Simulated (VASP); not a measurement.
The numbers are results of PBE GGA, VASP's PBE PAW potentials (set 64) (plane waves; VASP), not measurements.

Input for VASP

### POSCAR
```
ScAs
1
    0.0000000000     2.7411250000     2.7411250000
    2.7411250000     0.0000000000     2.7411250000
    2.7411250000     2.7411250000     0.0000000000
Sc As
1 1
Direct
  0.0000000000   0.0000000000   0.0000000000
  0.5000000000   0.5000000000   0.5000000000
```

File KPOINTS:
```
Regular mesh
0
G
10 10 10
```

### INCAR
```
ALGO = Normal   ! blocked Davidson
LCHARG = F
LASPH = T
ISIF = 2
LWAVE = F
LMAXMIX = 4
ISMEAR = 1   ! Methfessel-Paxton
EDIFF = 1E-6   ! SCF stop (eV)
GGA = PE
NELM = 100
SIGMA = 0.1   ! width (eV)
ENCUT = 400
LREAL = F   ! projection in real space or not
SYSTEM = ScAs
PREC = Accurate
```

POTCAR, in this order: Sc_sv As (PBE.64 set). Program: vasp_std.

What will the output report for the number of irreducible k-points (NKPTS), number of bands (NBANDS), largest plane-wave count, number of space-group operations, FFT grid (NGX, NGY, NGZ)?

```yaml
number of irreducible k-points (NKPTS): 47
number of bands (NBANDS): 12
largest_plane_wave_count: 763
number_of_space_group_operations: 48
FFT grid (NGX, NGY, NGZ): 28 × 28 × 28
```

The structure comes from a computed database's ScAs entry (Fm-3m); how it stands against other phases isn't given here. The cell was not relaxed at this level.
